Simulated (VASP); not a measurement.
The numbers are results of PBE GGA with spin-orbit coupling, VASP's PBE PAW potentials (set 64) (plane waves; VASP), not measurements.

VASP ran on this input.

### KPOINTS
```
Regular mesh
0
gamma
 7 7 7
0 0 0
```

File POSCAR:
```
EuO
1
    0.0000000000     2.6214000000     2.6214000000
    2.6214000000     0.0000000000     2.6214000000
    2.6214000000     2.6214000000     0.0000000000
Eu O
1 1
Direct
  0.0000000000   0.0000000000   0.0000000000
  0.5000000000   0.5000000000   0.5000000000
```

### INCAR
```
SYSTEM = EuO
PREC = Accurate; ENCUT = 520; LREAL = .False.
LASPH = .True.
EDIFF = 1E-6; NELM = 100; ALGO = Normal
LMAXMIX = 6
ISMEAR = 0; SIGMA = 0.05
GGA = PE; GGA_COMPAT = .False.
MAGMOM = 6*0; LSORBIT = .True.
ISIF = 2
LWAVE = .False.; LCHARG = .False.
```

POTCAR, in this order: Eu_2 O (PBE.64 set). Program: vasp_ncl.

The run wrote:

OSZICAR:
```
       N       E                     dE             d eps       ncg     rms          rms(c)
DAV:   1     0.140180382308E+03    0.14018E+03   -0.56695E+03   912   0.121E+03
DAV:   2     0.608545196781E+01   -0.13409E+03   -0.12872E+03  1286   0.441E+02
DAV:   3    -0.144356887116E+02   -0.20521E+02   -0.19737E+02  1504   0.134E+02
DAV:   4    -0.151141555689E+02   -0.67847E+00   -0.67656E+00  1408   0.253E+01
DAV:   5    -0.151245782189E+02   -0.10423E-01   -0.10417E-01  1384   0.393E+00    0.129E+01
DAV:   6    -0.133026744158E+02    0.18219E+01   -0.14193E+01  1258   0.303E+01    0.132E+01
DAV:   7    -0.131647922158E+02    0.13788E+00   -0.90916E-01  1252   0.868E+00    0.771E+00
DAV:   8    -0.131747125375E+02   -0.99203E-02   -0.16423E-01  1262   0.508E+00    0.121E+00
DAV:   9    -0.131731540440E+02    0.15585E-02   -0.82447E-03  1342   0.110E+00    0.421E-01
DAV:  10    -0.131728901224E+02    0.26392E-03   -0.26407E-03  1222   0.411E-01    0.110E-01
DAV:  11    -0.131732569754E+02   -0.36685E-03   -0.58540E-04  1114   0.315E-01    0.458E-02
DAV:  12    -0.131732602607E+02   -0.32854E-05   -0.57076E-05  1384   0.950E-02    0.235E-02
DAV:  13    -0.131732667328E+02   -0.64721E-05   -0.14941E-05  1158   0.495E-02    0.989E-03
DAV:  14    -0.131732656041E+02    0.11287E-05   -0.11351E-05  1256   0.364E-02    0.228E-03
DAV:  15    -0.131732656112E+02   -0.70942E-08   -0.44846E-07   528   0.106E-02
   1 F= -.13173266E+02 E0= -.13173266E+02  d E =-.578142E-13  mag=    -0.0000    -0.0000     0.0000
```

### OUTCAR
```
------------------------ aborting loop because EDIFF is reached ----------------------------------------
  FORCE on cell =-STRESS in cart. coord.  units (eV):
  Direction    XX          YY          ZZ          XY          YZ          ZX
  --------------------------------------------------------------------------------------
  Total       -2.7187671     -2.7187671     -2.7187671      0.0000000      0.0000000      0.0000000
  in kB     -120.9073522   -120.9073522   -120.9073522      0.0000000      0.0000000      0.0000000
  external PRESSURE =    -120.9073522 kB  Pullay stress =       0.0000000 kB
  volume of cell :       36.03
      direct lattice vectors                 reciprocal lattice vectors
     0.000000000  2.621400000  2.621400000    -0.190737774  0.190737774  0.190737774
     2.621400000  0.000000000  2.621400000     0.190737774 -0.190737774  0.190737774
     2.621400000  2.621400000  0.000000000     0.190737774  0.190737774 -0.190737774
  FREE ENERGIE OF THE ION-ELECTRON SYSTEM (eV)
  ---------------------------------------------------
  free  energy   TOTEN  =       -13.1732656112 eV

  energy  without entropy=      -13.1732656112  energy(sigma->0) =      -13.17326561

 Ion:    1  E_soc:     -0.3455641

 Ion:    2  E_soc:     -0.0005638
```
(Selected blocks of OUTCAR.)

The 4f electrons are frozen in the core of the lanthanide potential, so 4f levels, which can set the real gap, and their magnetism are missing.

The compound is EuO in the rock salt structure. The cell was not relaxed at this level.
